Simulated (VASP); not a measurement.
Level of theory: r2SCAN meta-GGA, VASP's PBE PAW potentials (set 64) (plane waves; VASP 6.6.1).

Input for VASP

**POSCAR**
```
Cu3Au
1
    3.7086397520     0.0000000000     0.0000000000
    0.0000000000     3.7086397520    -0.0000000000
   -0.0000000000     0.0000000000     3.7086397520
Cu Au
3 1
Direct
  0.0000000000   0.5000000000   0.5000000000
  0.5000000000   0.0000000000   0.5000000000
  0.5000000000   0.5000000000   0.0000000000
  0.0000000000   0.0000000000   0.0000000000
```

INCAR:
```
LMIXTAU=.TRUE.
NSW=60
LASPH=.TRUE.   ! aspherical one-centre terms
SYSTEM=Cu3Au
SIGMA=0.1   ! width (eV)
METAGGA=R2SCAN
ENCUT=400   ! plane-wave cut-off (eV)
NELM=100
EDIFFG=-0.02   ! ionic stop
LMAXMIX=6
ALGO=Normal
LCHARG=.FALSE.
ISIF=3   ! ions, shape and volume
LREAL=.FALSE.   ! projection in real space or not
PREC=Accurate
IBRION=2
LWAVE=.FALSE.
EDIFF=1E-6   ! SCF stop (eV)
ISMEAR=1
```

KPOINTS:
```
Automatic mesh
0
Gamma
8 8 8
0 0 0
```

POTCAR, in this order: Cu Au (PBE.64 set). Program: vasp_std.

Output of the run:

**OSZICAR**
```
       N       E                     dE             d eps       ncg     rms          rms(c)
DAV:   1     0.254862224494E+03    0.25486E+03   -0.17989E+04  1908   0.233E+03
DAV:   2    -0.648280135288E+02   -0.31969E+03   -0.31073E+03  1826   0.415E+02
DAV:   3    -0.935769101444E+02   -0.28749E+02   -0.27493E+02  2284   0.166E+02
DAV:   4    -0.944445706034E+02   -0.86766E+00   -0.86333E+00  2466   0.316E+01
DAV:   5    -0.944565176693E+02   -0.11947E-01   -0.11942E-01  2694   0.307E+00    0.166E+01
DAV:   6    -0.848159008137E+02    0.96406E+01   -0.42353E+01  2052   0.140E+02    0.914E+00
DAV:   7    -0.832068448189E+02    0.16091E+01   -0.92726E+00  1956   0.916E+01    0.506E+00
DAV:   8    -0.832477493233E+02   -0.40905E-01   -0.43651E-01  2346   0.701E+00    0.354E+00
DAV:   9    -0.832253104532E+02    0.22439E-01   -0.22292E-01  2772   0.116E+01    0.160E+00
DAV:  10    -0.832289071539E+02   -0.35967E-02   -0.10713E-01  2828   0.791E+00    0.262E-01
DAV:  11    -0.832319056205E+02   -0.29985E-02   -0.13971E-02  2494   0.113E+00    0.326E-01
DAV:  12    -0.832318362619E+02    0.69359E-04   -0.47602E-03  2262   0.173E+00    0.804E-02
DAV:  13    -0.832318091074E+02    0.27155E-04   -0.50927E-04  2586   0.358E-01    0.152E-02
DAV:  14    -0.832318086257E+02    0.48168E-06   -0.38947E-05  2424   0.601E-02    0.535E-03
DAV:  15    -0.832318320135E+02   -0.23388E-04   -0.18185E-05  2534   0.564E-02    0.146E-02
DAV:  16    -0.832318315373E+02    0.47624E-06   -0.46187E-06  1932   0.359E-02
   1 F= -.83231832E+02 E0= -.83231289E+02  d E =-.832318E+02
       N       E                     dE             d eps       ncg     rms          rms(c)
DAV:   1    -0.848212243661E+02   -0.15894E+01   -0.27465E+01  2028   0.102E+02    0.956E+00
DAV:   2    -0.835828883420E+02    0.12383E+01   -0.10940E+01  1962   0.802E+01    0.345E+00
DAV:   3    -0.832965828384E+02    0.28631E+00   -0.22426E+00  2082   0.403E+01    0.247E+00
DAV:   4    -0.832521449336E+02    0.44438E-01   -0.11290E-01  2612   0.743E+00    0.158E+00
DAV:   5    -0.832330697485E+02    0.19075E-01   -0.56226E-02  2876   0.616E+00    0.673E-01
DAV:   6    -0.832343250442E+02   -0.12553E-02   -0.17165E-02  2772   0.226E+00    0.218E-01
DAV:   7    -0.832343282597E+02   -0.32155E-05   -0.30078E-03  2738   0.806E-01    0.383E-02
DAV:   8    -0.832345517902E+02   -0.22353E-03   -0.32743E-04  2408   0.190E-01    0.220E-02
DAV:   9    -0.832345687673E+02   -0.16977E-04   -0.17072E-05  2244   0.546E-02    0.154E-02
DAV:  10    -0.832345683070E+02    0.46031E-06   -0.55542E-06  1980   0.347E-02
   2 F= -.83234568E+02 E0= -.83234470E+02  d E =-.273677E-02
       N       E                     dE             d eps       ncg     rms          rms(c)
DAV:   1    -0.836297581825E+02   -0.39519E+00   -0.59483E+00  2030   0.449E+01    0.501E+00
DAV:   2    -0.833840238903E+02    0.24573E+00   -0.32864E+00  2018   0.432E+01    0.229E+00
DAV:   3    -0.832534795102E+02    0.13054E+00   -0.74234E-01  2012   0.264E+01    0.932E-01
DAV:   4    -0.832497652622E+02    0.37142E-02   -0.42038E-02  2610   0.250E+00    0.782E-01
DAV:   5    -0.832464341684E+02    0.33311E-02   -0.11444E-02  2874   0.246E+00    0.196E-01
DAV:   6    -0.832463894834E+02    0.44685E-04   -0.36520E-03  1876   0.590E-01    0.161E-01
DAV:   7    -0.832463365877E+02    0.52896E-04   -0.96723E-04  2586   0.499E-01    0.466E-02
DAV:   8    -0.832464520070E+02   -0.11542E-03   -0.14872E-04  2012   0.119E-01    0.352E-02
DAV:   9    -0.832464407615E+02    0.11246E-04   -0.99958E-06  2696   0.564E-02    0.103E-02
DAV:  10    -0.832464401930E+02    0.56854E-06   -0.22051E-06  1276   0.249E-02
   3 F= -.83246440E+02 E0= -.83246162E+02  d E =-.146087E-01
```

**OUTCAR**
```
------------------------ aborting loop because EDIFF is reached ----------------------------------------
  FORCE on cell =-STRESS in cart. coord.  units (eV):
  Direction    XX          YY          ZZ          XY          YZ          ZX
  --------------------------------------------------------------------------------------
  Total       -0.0196384     -0.0196384     -0.0196384      0.0000000     -0.0000000      0.0000000
  in kB       -0.6024342     -0.6024342     -0.6024342      0.0000000     -0.0000000      0.0000000
  external PRESSURE =      -0.6024342 kB  Pullay stress =       0.0000000 kB
  volume of cell :       52.23
      direct lattice vectors                 reciprocal lattice vectors
     3.737970750  0.000000000 -0.000000000     0.267524833  0.000000000 -0.000000000
    -0.000000000  3.737970750  0.000000000    -0.000000000  0.267524833  0.000000000
     0.000000000 -0.000000000  3.737970750     0.000000000 -0.000000000  0.267524833
 POSITION                                       TOTAL-FORCE (eV/Angst)
 -----------------------------------------------------------------------------------
     -0.00000      1.86899      1.86899         0.000000     -0.000000      0.000000
      1.86899      0.00000      1.86899        -0.000000     -0.000000      0.000000
      1.86899      1.86899     -0.00000        -0.000000      0.000000      0.000000
      0.00000      0.00000      0.00000        -0.000000      0.000000      0.000000
 -----------------------------------------------------------------------------------
    total drift:                                0.000000     -0.000000     -0.000000
  FREE ENERGIE OF THE ION-ELECTRON SYSTEM (eV)
  ---------------------------------------------------
  free  energy   TOTEN  =       -83.2464401930 eV

  energy  without entropy=      -83.2456045737  energy(sigma->0) =      -83.24616165

 reached required accuracy - stopping structural energy minimisation
```
(Selected blocks of OUTCAR.)

**CONTCAR**
```
Cu3Au
   1.00000000000000
     3.7379707496244103    0.0000000000000000   -0.0000000000000000
    -0.0000000000000000    3.7379707496244103    0.0000000000000000
     0.0000000000000000   -0.0000000000000000    3.7379707496244103
  Cu              Au
     3     1
Direct
     0.0000000000000000    0.5000000000000000    0.5000000000000000
     0.5000000000000000    0.0000000000000000    0.5000000000000000
     0.5000000000000000    0.5000000000000000    0.0000000000000000
     0.0000000000000000    0.0000000000000000    0.0000000000000000
```

Energy and stress use the plane-wave basis of the starting cell.

The compound is Cu3Au in the L1_2 structure. This run relaxes it. Symmetry was kept, so distortions that lower it aren't found. The start is the result of an earlier pass.
